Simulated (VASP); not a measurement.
# LaP (Pm-3m) in VASP: further runs

The runs below take LaP through single point, with PBEsol.

Program: VASP 6.6.1. These are calculated values, not measurements. Logs are shortened: lines on timing, memory, paths and dates and some standing lists are left out, and cuts for length are marked.

## Step 1: The cell of the first run

The structure is cubic, space group Pm-3m (No. 221). The conventional cell has a = 3.439 Å, b = 3.439 Å, c = 3.439 Å, α = 90.00°, β = 90.00°, γ = 90.00°. Within 3.9 Å of La (site symmetry m-3m) lie 8 P at 2.98 Å and 6 La at 3.44 Å. P (site symmetry m-3m) has 8 La at 2.98 Å and 6 P at 3.44 Å within 3.9 Å.

## Step 2: Single point, PBEsol (volume scaled by 0.880)

The input, INCAR:

```
SYSTEM = LaP
PREC = Accurate
ENCUT = 520
EDIFF = 1E-6
ISMEAR = 0
SIGMA = 0.05
LREAL = .False.
LASPH = .True.
NELM = 80
ALGO = Normal
ISIF = 2
LWAVE = .False.
LCHARG = .False.
GGA = PS
NBANDS = 15
```

The input, KPOINTS:

```
regular mesh
0
Gamma
  10 10 10
  0 0 0
```

The input, POSCAR:

```
LaP
1.0
    3.4385860547      0.0000000000      0.0000000000
    0.0000000000      3.4385860547      0.0000000000
    0.0000000000      0.0000000000      3.4385860547
La P
1 1
Direct
    0.0000000000      0.0000000000      0.0000000000
    0.5000000000      0.5000000000      0.5000000000
```

Potentials or basis: VASP PAW PBE potentials, release 64 (La, P).

Started as:

```console
$ cat potpaw_PBE.64/La/POTCAR potpaw_PBE.64/P/POTCAR > POTCAR
$ mpirun -np 1 vasp_std > vasp.out
```

OUTCAR:

```text
SYSTEM = LaP
   PREC = Accurate
   ENCUT = 520
   EDIFF = 1E-6
   ISMEAR = 0
   LREAL = .False.
   LASPH = .True.
   NELM = 80
   ISIF = 2
   GGA = PS

 ion  position               nearest neighbor table
   1  0.000  0.000  0.000-   2 2.98   2 2.98   2 2.98   2 2.98   2 2.98   2 2.98   2 2.98   2 2.98

   2  0.500  0.500  0.500-   1 2.98   1 2.98   1 2.98   1 2.98   1 2.98   1 2.98   1 2.98   1 2.98

  LATTYP: Found a simple cubic cell.
 ALAT       =     3.4385860547

  Lattice vectors:

 A1 = (   3.4385860547,   0.0000000000,   0.0000000000)
 A2 = (   0.0000000000,   3.4385860547,   0.0000000000)
 A3 = (   0.0000000000,   0.0000000000,   3.4385860547)

Analysis of symmetry for initial positions (statically):
=====================================================================
 Subroutine PRICEL returns:
 Original cell was already a primitive cell.

 Routine SETGRP: Setting up the symmetry group for a
 simple cubic supercell.

 Subroutine GETGRP returns: Found 48 space group operations
 (whereof 48 operations were pure point group operations)
 out of a pool of 48 trial point group operations.

The static configuration has the point symmetry O_h .

Analysis of symmetry for dynamics (positions and initial velocities):
=====================================================================
 Subroutine PRICEL returns:
 Original cell was already a primitive cell.

 Routine SETGRP: Setting up the symmetry group for a
 simple cubic supercell.

 Subroutine GETGRP returns: Found 48 space group operations
 (whereof 48 operations were pure point group operations)
 out of a pool of 48 trial point group operations.

The dynamic configuration has the point symmetry O_h .

 Subroutine INISYM returns: Found 48 space group operations
 (whereof 48 operations are pure point group operations),
 and found     1 'primitive' translations

----------------------------------------------------------------------------------------

                                     Primitive cell

  volume of cell :      40.6574

  direct lattice vectors                    reciprocal lattice vectors
     3.438586055  0.000000000  0.000000000     0.290817209  0.000000000  0.000000000
     0.000000000  3.438586055  0.000000000     0.000000000  0.290817209  0.000000000
     0.000000000  0.000000000  3.438586055     0.000000000  0.000000000  0.290817209

  length of vectors
     3.438586055  3.438586055  3.438586055     0.290817209  0.290817209  0.290817209

  position of ions in fractional coordinates (direct lattice)
[... 8 lines left out ...]
----------------------------------------------------------------------------------------

 KPOINTS: regular mesh

Automatic generation of k-mesh.
 Grid dimensions read from file:
 generate k-points for:   10   10   10

 Generating k-lattice:

  Cartesian coordinates                     Fractional coordinates (reciprocal lattice)
     0.029081721  0.000000000  0.000000000     0.100000000  0.000000000  0.000000000
     0.000000000  0.029081721  0.000000000     0.000000000  0.100000000  0.000000000
     0.000000000  0.000000000  0.029081721     0.000000000  0.000000000  0.100000000

  Length of vectors
     0.029081721  0.029081721  0.029081721

  Shift w.r.t. Gamma in fractional coordinates (k-lattice)
     0.000000000  0.000000000  0.000000000

 Subroutine IBZKPT returns following result:
 ===========================================

 Found     56 irreducible k-points:

 Following reciprocal coordinates:
            Coordinates               Weight
  0.000000  0.000000  0.000000      1.000000
  0.100000  0.000000  0.000000      6.000000
  0.200000  0.000000  0.000000      6.000000
  0.300000  0.000000  0.000000      6.000000
  0.400000  0.000000  0.000000      6.000000
  0.500000  0.000000  0.000000      3.000000
[... 16 lines left out ...]
  0.200000  0.100000  0.100000     24.000000
  0.300000  0.100000  0.100000     24.000000
 [... further k-points ...]
   k-points           NKPTS =     56   k-points in BZ     NKDIM =     56   number of bands    NBANDS=     15
   number of dos      NEDOS =    301   number of ions     NIONS =      2
   total plane-waves  NPLWV =  21952
   dimension x,y,z NGX =    28 NGY =   28 NGZ =   28
   dimension x,y,z NGXF=    56 NGYF=   56 NGZF=   56
   ions per type =               1   1
   NGX,Y,Z   is equivalent  to a cutoff of  13.54, 13.54, 13.54 a.u.
   NGXF,Y,Z  is equivalent  to a cutoff of  27.07, 27.07, 27.07 a.u.
 SYSTEM =  LaP
   PREC   = accura    normal or accurate (medium, high low for compatibility)
   ISTART =      0    job   : 0-new  1-cont  2-samecut
   ICHARG =      2    charge: 1-file 2-atom 10-const
   ISPIN  =      1    spin polarized calculation?
   LNONCOLLINEAR =      F non collinear calculations
   LSORBIT =      F    spin-orbit coupling
   LASPH  =      T    aspherical Exc in radial PAW
   ENCUT  =  520.0 eV  38.22 Ry    6.18 a.u.   6.39  6.39  6.39*2*pi/ulx,y,z
   NELM   =     80;   NELMIN=  2; NELMDL= -5     # of ELM steps
   EDIFF  = 0.1E-05   stopping-criterion for ELM
   LREAL  =      F    real-space projection
[... 7 lines left out ...]
   TEBEG  =    0.0;   TEEND  =   0.0 temperature during run
   PSTRESS=    0.0 pullay stress
   NELECT =      16.0000    total number of electrons
   NUPDOWN=      -1.0000    fix difference up-down
   EMIN   =  10.00;   EMAX   =-10.00  energy-range for DOS
   EFERMI =   0.00;   METHOD = LEGACY
   ISMEAR =     0;   SIGMA  =   0.05  broadening in eV -4-tet -1-fermi 0-gaus
   EFERMI_NEDOS =   21; number of points for ismear=-14 and -15
   IALGO  =     38    algorithm
   IMIX   =      4    mixing-type and parameters
     AMIX     =   0.40;   BMIX     =  1.00
     AMIX_MAG =   1.60;   BMIX_MAG =  1.00
  volume/ion in A,a.u.               =      20.33       137.18
  Fermi-wavevector in a.u.,A,eV,Ry     =   1.199688  2.267081 19.582198  1.439251
  Thomas-Fermi vector in A             =   2.335544
   LORBIT       =      0    0 simple, 1 ext, 2 COOP (PROOUT), +10 PAW based schemes
   GGA     = PS    functional components
   LHFCALC =     F    Hartree Fock is set to
   AEXX    =    0.0000 exact exchange contribution
   IVDW    =     0    specifies the selected vdW correction
   LEPSILON=     F    determine dielectric tensor
   LRPA    =     F    only Hartree local field effects (RPA)
 non-spin polarized calculation
 Gauss-broadening in eV      SIGMA  =   0.05
  energy-cutoff  :      520.00
  volume of cell :       40.66
 maximum number of plane-waves:      1112
 NGX is ok and might be reduce to    28
   NGX = 13   NGY = 13   NGZ = 13

 number of electron      16.0000002 magnetization

 Free energy of the ion-electron system (eV)
  ---------------------------------------------------
  ext. energy  EPLUGINS =         0.00000000
  ---------------------------------------------------
  free energy    TOTEN  =       -13.36478124 eV

  energy without entropy =      -13.36320269  energy(sigma->0) =      -13.36399197

 E-fermi :  10.2743     XC(G=0): -11.2739

 val. band max:       10.2518544463   @ k =   0.2000   0.1000   0.0000
 cond. band min:      10.3192046269   @ k =   0.3000   0.1000   0.0000
 fundamental gap:      0.0673501806
 Fermi energy:        10.2743483016

 k-point     1 :       0.0000    0.0000    0.0000
  band No.  band energies     occupation
      1     -21.7931      2.00000
      2      -4.8974      2.00000
      3      -4.8974      2.00000
      4      -4.8974      2.00000
      5      -0.2214      2.00000
      6       9.0384      2.00000
      7       9.0384      2.00000
      8      10.7866      0.00000
      9      10.7866      0.00000
     10      10.7866      0.00000
     11      13.2792      0.00000
     12      13.2792      0.00000
     13      13.2792      0.00000
     14      13.7426      0.00000
     15      14.5238      0.00000

 k-point     2 :       0.1000    0.0000    0.0000
  band No.  band energies     occupation
      1     -21.7746      2.00000
      2      -5.1529      2.00000
      3      -4.8767      2.00000
      4      -4.8767      2.00000
      5       0.0170      2.00000
      6       8.9867      2.00000
      7       9.1257      2.00000
      8      10.6358      0.00000
      9      10.6358      0.00000
     10      10.7263      0.00000
     11      13.2208      0.00000
     12      13.2659      0.00000
     13      13.2659      0.00000
     14      13.7089      0.00000
     15      14.3039      0.00000

 k-point     3 :       0.2000    0.0000    0.0000
  band No.  band energies     occupation
      1     -21.7257      2.00000
      2      -5.7335      2.00000
      3      -4.8216      2.00000
      4      -4.8216      2.00000
      5       0.5880      2.00000
      6       8.3069      2.00000
      7       9.3790      2.00000
      8      10.2391      1.68167
      9      10.2391      1.68167
     10      11.2871      0.00000
     11      13.0377      0.00000
     12      13.2447      0.00000
     13      13.2447      0.00000
     14      13.6305      0.00000
     15      14.0537      0.00000
[... 343 lines left out ...]
 k-point    23 :       0.2000    0.1000    0.1000
  band No.  band energies     occupation
      1     -21.6898      2.00000
      2      -5.6823      2.00000
      3      -5.0517      2.00000
      4      -4.9782      2.00000
      5       0.8680      2.00000
      6       8.3591      2.00000
      7       9.1080      2.00000
      8       9.7270      2.00000
      9      10.6470      0.00000
     10      11.5488      0.00000
     11      13.0934      0.00000
     12      13.1433      0.00000
     13      13.3389      0.00000
     14      13.5512      0.00000
     15      13.9853      0.00000

 k-point    24 :       0.3000    0.1000    0.1000
  band No.  band energies     occupation
      1     -21.6288      2.00000
      2      -6.2592      2.00000
      3      -4.9671      2.00000
      4      -4.9033      2.00000
      5       1.3790      2.00000
      6       7.3535      2.00000
      7       8.9191      2.00000
      8       9.8693      2.00000
      9      10.5756      0.00000
     10      12.4046      0.00000
     11      12.9746      0.00000
     12      13.0492      0.00000
     13      13.3245      0.00000
     14      13.4918      0.00000
     15      13.9037      0.00000

 [... further k-points ...]

------------------------ aborting loop because EDIFF is reached ----------------------------------------

  FORCE on cell =-STRESS in cart. coord.  units (eV):
  Direction    XX          YY          ZZ          XY          YZ          ZX
  --------------------------------------------------------------------------------------
  -------------------------------------------------------------------------------------
  Total        3.3729314      3.3729314      3.3729314      0.0000000      0.0000000     -0.0000000
  in kB      132.9163471    132.9163471    132.9163471      0.0000000      0.0000000     -0.0000000
  external PRESSURE =     132.9163471 kB  Pullay stress =       0.0000000 kB

 VOLUME and BASIS-vectors are now :
 -----------------------------------------------------------------------------
  energy-cutoff  :      520.00
  volume of cell :       40.66
      direct lattice vectors                 reciprocal lattice vectors
     3.438586055  0.000000000  0.000000000     0.290817209  0.000000000  0.000000000
     0.000000000  3.438586055  0.000000000     0.000000000  0.290817209  0.000000000
     0.000000000  0.000000000  3.438586055     0.000000000  0.000000000  0.290817209

 POSITION                                       TOTAL-FORCE (eV/Angst)
 -----------------------------------------------------------------------------------
      0.00000      0.00000      0.00000         0.000000      0.000000      0.000000
      1.71929      1.71929      1.71929         0.000000      0.000000      0.000000
 -----------------------------------------------------------------------------------
    total drift:                               -0.000000      0.000000      0.000000

  FREE ENERGIE OF THE ION-ELECTRON SYSTEM (eV)
  ---------------------------------------------------
  free  energy   TOTEN  =       -13.3647812393 eV

  energy  without entropy=      -13.3632026910  energy(sigma->0) =      -13.36399197
```

Wall time 65 s (1 thread of AMD EPYC 7R13, shared host); peak memory 0.16 GiB.

Results:

```
Free energy            : -13.3648 eV
Pressure               : 13.3 GPa
Band gap on the k mesh : zero (band 8 reaches 10.79 eV, above the bottom of band 9 at 9.77 eV)
```

Caveat: the PAW data sets were made with another functional, which shifts forces and pressure a little; spin-orbit coupling is left out, which moves the levels of the heavy elements.

## Step 3: Single point, PBEsol (volume scaled by 0.920)

The input, INCAR:

```
SYSTEM = LaP
PREC = Accurate ; ENCUT = 520
EDIFF = 1E-6 ; ISMEAR = 0
SIGMA = 0.05 ; LREAL = .FALSE.
LASPH = .TRUE. ; NELM = 60
ALGO = Normal ; ISIF = 2
LWAVE = .FALSE. ; LCHARG = .FALSE.
GGA = PS ; NBANDS = 15
```

The input, KPOINTS:

```
regular mesh
0
G
  10 10 10
  0 0 0
```

The input, POSCAR:

```
LaP
1.0
    3.4899158022      0.0000000000      0.0000000000
    0.0000000000      3.4899158022      0.0000000000
    0.0000000000      0.0000000000      3.4899158022
La P
1 1
Direct
    0.0000000000      0.0000000000      0.0000000000
    0.5000000000      0.5000000000      0.5000000000
```

Potentials or basis: VASP PAW PBE potentials, release 64 (La, P).

Started as:

```console
$ cat potpaw_PBE.64/La/POTCAR potpaw_PBE.64/P/POTCAR > POTCAR
$ mpirun -np 1 vasp_std > vasp.out
```

Run time: 62 s. Hardware: 1 thread of AMD EPYC 7R13, shared host; peak memory 0.16 GiB.

Results (log left out):

```yaml
Free_energy: -13.4869 eV
Pressure: 8.0 GPa
Band_gap_on_the_k_mesh: zero (band 8 reaches 10.17 eV, above the bottom of band 9 at 9.32 eV)
```

Levels at points of the mesh, in eV from the Fermi level:
```csv
k point,band 5,band 6,band 7,band 8,band 9,band 10,band 11,band 12
"(0.00, 0.00, 0.00)",-10.39,-1.12,-1.12,0.42,0.42,0.42,2.85,2.85
"(0.50, 0.00, 0.00)",-8.18,-4.36,-0.98,-0.98,0.18,1.82,2.69,2.83
"(0.50, 0.50, 0.00)",-9.44,-1.67,-1.67,0.11,0.40,2.45,2.45,2.82
"(0.50, 0.50, 0.50)",-8.03,-4.48,-4.48,-4.48,2.93,2.93,2.93,3.32
```

Caveat: the PAW data sets were made with another functional, which shifts forces and pressure a little; spin-orbit coupling is left out, which moves the levels of the heavy elements.

## Step 4: Single point, PBEsol (volume scaled by 0.960)

The input, INCAR:

```
PREC = Accurate
ENCUT = 520
EDIFF = 1E-6
ISMEAR = 0
SIGMA = 0.05
LREAL = F
LASPH = T
NELM = 80
ALGO = Normal
ISIF = 2
LWAVE = F
LCHARG = F
GGA = PS
NBANDS = 15
```

The input, KPOINTS:

```
regular mesh
0
Gamma
  10 10 10
```

The input, POSCAR:

```
LaP
1.0
    3.5397784789      0.0000000000      0.0000000000
    0.0000000000      3.5397784789      0.0000000000
    0.0000000000      0.0000000000      3.5397784789
La P
1 1
Direct
    0.0000000000      0.0000000000      0.0000000000
    0.5000000000      0.5000000000      0.5000000000
```

Started as:

```console
$ cat potpaw_PBE.64/La/POTCAR potpaw_PBE.64/P/POTCAR > POTCAR
$ mpirun -np 1 vasp_std > vasp.out
```

It took 55 s on 1 thread of AMD EPYC 7R13, shared host; peak memory 0.17 GiB.

Results (log left out):

```
Free energy            : -13.5530 eV
Pressure               : 3.6 GPa
Band gap on the k mesh : zero (band 8 reaches 9.61 eV, above the bottom of band 9 at 8.90 eV)
```

Levels at points of the mesh, in eV from the Fermi level:
```csv
k point,band 5,band 6,band 7,band 8,band 9,band 10,band 11,band 12
"(0.00, 0.00, 0.00)",-10.30,-1.03,-1.03,0.33,0.33,0.33,2.68,2.68
"(0.50, 0.00, 0.00)",-8.28,-4.29,-0.95,-0.95,0.19,1.78,2.52,2.67
"(0.50, 0.50, 0.00)",-9.33,-1.72,-1.72,0.08,0.37,2.40,2.40,2.64
"(0.50, 0.50, 0.50)",-8.04,-4.30,-4.30,-4.30,2.74,2.74,2.74,3.11
```

Caveat: the PAW data sets were made with another functional, which shifts forces and pressure a little; spin-orbit coupling is left out, which moves the levels of the heavy elements.

## Step 5: The runs side by side

| cell | gap on the mesh (eV) | pressure (GPa) |
| --- | --- | --- |
| a = 3.439 Å, 2 atoms | none | 13.3 |
| a = 3.490 Å, 2 atoms | none | 8.0 |
| a = 3.540 Å, 2 atoms | none | 3.6 |

Alike in all rows: task single point; level PBEsol; potentials or basis VASP PAW PBE potentials, release 64 (La, P); no spin polarisation; k mesh 10 × 10 × 10; cutoff (eV) 520; smearing gaussian 0.05 eV.

Caveats: the PAW data sets were made with another functional, which shifts forces and pressure a little; spin-orbit coupling is left out, which moves the levels of the heavy elements.

Absolute energies hang on the potentials; compare differences alone.
